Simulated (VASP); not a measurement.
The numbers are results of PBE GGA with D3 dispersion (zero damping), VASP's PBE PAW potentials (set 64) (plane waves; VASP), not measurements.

VASP ran on this input.

KPOINTS:
```
Automatic mesh
0
gamma
  8 8 8
```

INCAR:
```
SYSTEM = Cu3Au
PREC = Accurate
ENCUT = 520
EDIFF = 1E-7
NELM = 100
ALGO = Normal
LREAL = .FALSE.
LASPH = .TRUE.
ISMEAR = 1
SIGMA = 0.1
GGA = PE
IVDW = 11
LMAXMIX = 6
LWAVE = .FALSE.
LCHARG = .FALSE.
ISIF = 2
```

### POSCAR
```
Cu3Au
3.6463260
  1.0000001168   0.0000000000   0.0000000000
  0.0000000000   1.0000001168   0.0000000000
  0.0000000000   0.0000000000   1.0000001168
Cu Au
3 1
direct
  0.0000000000   0.5000000000   0.5000000000
  0.5000000000   0.0000000000   0.5000000000
  0.5000000000   0.5000000000   0.0000000000
  0.0000000000   0.0000000000   0.0000000000
```

POTCAR, in this order: Cu Au (PBE.64 set). Program: vasp_std.

What VASP printed:

### OSZICAR
```
       N       E                     dE             d eps       ncg     rms          rms(c)
DAV:   1     0.364764075643E+03    0.36476E+03   -0.20781E+04  1892   0.283E+03
DAV:   2     0.181341568695E+02   -0.34663E+03   -0.33701E+03  1826   0.458E+02
DAV:   3    -0.157843886150E+02   -0.33919E+02   -0.32304E+02  2170   0.184E+02
DAV:   4    -0.169609232322E+02   -0.11765E+01   -0.11679E+01  2486   0.383E+01
DAV:   5    -0.169777313899E+02   -0.16808E-01   -0.16789E-01  2668   0.355E+00    0.174E+01
DAV:   6    -0.151943721460E+02    0.17834E+01   -0.23990E+01  2032   0.114E+02    0.704E+00
DAV:   7    -0.143148691253E+02    0.87950E+00   -0.63782E+00  2254   0.828E+01    0.596E+00
DAV:   8    -0.142709307390E+02    0.43938E-01   -0.42237E-01  2738   0.103E+01    0.361E+00
DAV:   9    -0.142645601058E+02    0.63706E-02   -0.27125E-01  2810   0.128E+01    0.192E+00
DAV:  10    -0.142412071843E+02    0.23353E-01   -0.11691E-01  2952   0.897E+00    0.199E-01
DAV:  11    -0.142418412958E+02   -0.63411E-03   -0.87861E-03  2642   0.113E+00    0.174E-01
DAV:  12    -0.142417486849E+02    0.92611E-04   -0.31968E-04  2704   0.219E-01    0.430E-02
DAV:  13    -0.142417377418E+02    0.10943E-04   -0.87007E-05  2768   0.116E-01    0.537E-03
DAV:  14    -0.142417365713E+02    0.11705E-05   -0.63010E-06  2392   0.398E-02    0.311E-03
DAV:  15    -0.142417367559E+02   -0.18456E-06   -0.13328E-07  1214   0.531E-03    0.194E-03
DAV:  16    -0.142417367577E+02   -0.18481E-08   -0.90005E-08  1012   0.935E-03
   1 F= -.16986509E+02 E0= -.16985119E+02  d E =-.416847E-02
```

OUTCAR:
```
------------------------ aborting loop because EDIFF is reached ----------------------------------------
 Edisp (eV)   -2.74477
  FORCE on cell =-STRESS in cart. coord.  units (eV):
  Direction    XX          YY          ZZ          XY          YZ          ZX
  --------------------------------------------------------------------------------------
  Total       3.44699     3.44699     3.44699     0.00000    -0.00000     0.00000
  in kB     113.91596   113.91596   113.91596     0.00000    -0.00000     0.00000
  external pressure =      113.92 kB  Pullay stress =        0.00 kB
  volume of cell :       48.48
      direct lattice vectors                 reciprocal lattice vectors
     3.646326426  0.000000000  0.000000000     0.274248623  0.000000000  0.000000000
     0.000000000  3.646326426  0.000000000     0.000000000  0.274248623  0.000000000
     0.000000000  0.000000000  3.646326426     0.000000000  0.000000000  0.274248623
  FREE ENERGIE OF THE ION-ELECTRON SYSTEM (eV)
  ---------------------------------------------------
  free  energy   TOTEN  =       -16.9865089067 eV

  energy  without entropy=      -16.9823404378  energy(sigma->0) =      -16.98511942
```
(Selected blocks of OUTCAR.)

The compound is Cu3Au in the L1_2 structure. This cell is one point of a volume scan, at 0.94 of the reference volume.
